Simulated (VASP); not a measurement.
Given:

```xyz
2
Lattice="3.7677 0.0000 0.0000 0.0000 3.7677 0.0000 0.0000 0.0000 3.7677" Properties=species:S:1:pos:R:3 pbc="T T T"
Tl     0.0000     0.0000     0.0000
Cl     1.8838     1.8838     1.8838
```

The numbers are results of PBEsol GGA, VASP's PBE PAW potentials (set 64) (plane waves; VASP 6.6.1), not measurements. Numerical set-up: 480 eV cut-off, 6×6×6 Γ-centred mesh, Gaussian smearing of 0.050 eV, potentials Tl_d Cl.

Stress in GPa, positive for a compressed cell; the cube axes lie along x, y and z, and the ions stay on their sites.

| strain | σxx | σyy | σzz |
|---|---|---|---|
| none | -0.02 | -0.02 | -0.02 |
| εzz = -1.5 % | 0.32 | 0.32 | 0.73 |
| εxx = +0.5 %, εzz = +0.5 % | -0.36 | -0.22 | -0.36 |
| εxx = -1.0 % | 0.47 | 0.20 | 0.20 |

Task: Fit C11 and C12 to these rows, and predict the stress for εxx = -4.0 %, εyy = -4.0 %.

Result: Least squares on Δσ_i = −C11 ε_i − C12 (ε_j + ε_k) over all components shown gives C11 = 49 GPa and C12 = 22 GPa, and so σxx, σyy, σzz = 2.83, 2.83, 1.73 GPa. The run gave 3.37, 3.37, 2.32 GPa; the difference holds the non-linear terms and numerical noise.

Left out are shears, moved atoms, failed runs and, from the fit, strains over 2.5 %.

The compound is TlCl in the CsCl type structure.
